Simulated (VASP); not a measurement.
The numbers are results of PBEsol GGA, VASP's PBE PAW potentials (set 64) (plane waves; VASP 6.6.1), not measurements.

VASP ran on this input.

### POSCAR
```
PtS2
1.0
  1.7763373201  -3.0767066073   0.0000000000
  1.7763373201   3.0767066073   0.0000000000
  0.0000000000   0.0000000000   4.3904821648
Pt S
1 2
Cart
  0.0000000000   0.0000000000   0.0000000000
  1.7763373201   1.0255709202   1.1874819196
  1.7763373201  -1.0255709202   3.2030002452
```

**KPOINTS**
```
Automatic
0
gamma
  10 10 7
0 0 0
```

INCAR:
```
SYSTEM=PtS2
PREC=Accurate; ENCUT=500; LREAL=.FALSE.
LASPH=.TRUE.
EDIFF=1E-6; NELM=100; ALGO=Normal
LMAXMIX=6
ISMEAR=1; SIGMA=0.1
GGA=PS
IBRION=2; NSW=40; ISIF=3
EDIFFG=-0.02; PSTRESS=50
LWAVE=.FALSE.; LCHARG=.FALSE.
```

POTCAR, in this order: Pt S (PBE.64 set). Program: vasp_std.

Without a dispersion term in the relaxation, distances and binding between the weakly bound layers, chains or molecules are unreliable, and so is what depends on them. Unless said otherwise, spin-orbit coupling is left out, though it shifts the bands of the heavy elements here.

Task: Predict the energy per atom (σ→0), volume per atom, band gap (on the k-mesh).

Result: 
```json
{
  "energy per atom (σ→0)": "-5.645 eV/atom",
  "band gap (on the k-mesh)": "none (metal, semimetal or under 0.01 eV)",
  "volume_per_atom": "15.89 Å^3/atom"
}
```

File OSZICAR:
```
...
   4 F= -.15447606E+02 E0= -.15447473E+02  d E =-.702574E-03
       N       E                     dE             d eps       ncg     rms          rms(c)
DAV:   1    -0.169356078950E+02   -0.15637E-02   -0.25162E-02  2428   0.111E+00    0.149E-01
DAV:   2    -0.169355493353E+02    0.58560E-04   -0.13340E-03  3149   0.308E-01    0.812E-02
DAV:   3    -0.169355033904E+02    0.45945E-04   -0.10312E-04  2652   0.925E-02    0.400E-02
DAV:   4    -0.169354925851E+02    0.10805E-04   -0.52001E-05  2834   0.595E-02    0.141E-02
DAV:   5    -0.169354918152E+02    0.76984E-06   -0.20311E-06  1830   0.118E-02
   5 F= -.15447656E+02 E0= -.15447531E+02  d E =-.500353E-04
```

The compound is PtS2 in the 1T layered structure. This run relaxes it under an external pressure of 5 GPa. The energy per atom leaves out the pV term, which F and E0 in OSZICAR include. Symmetry was kept, so distortions that lower it aren't found.
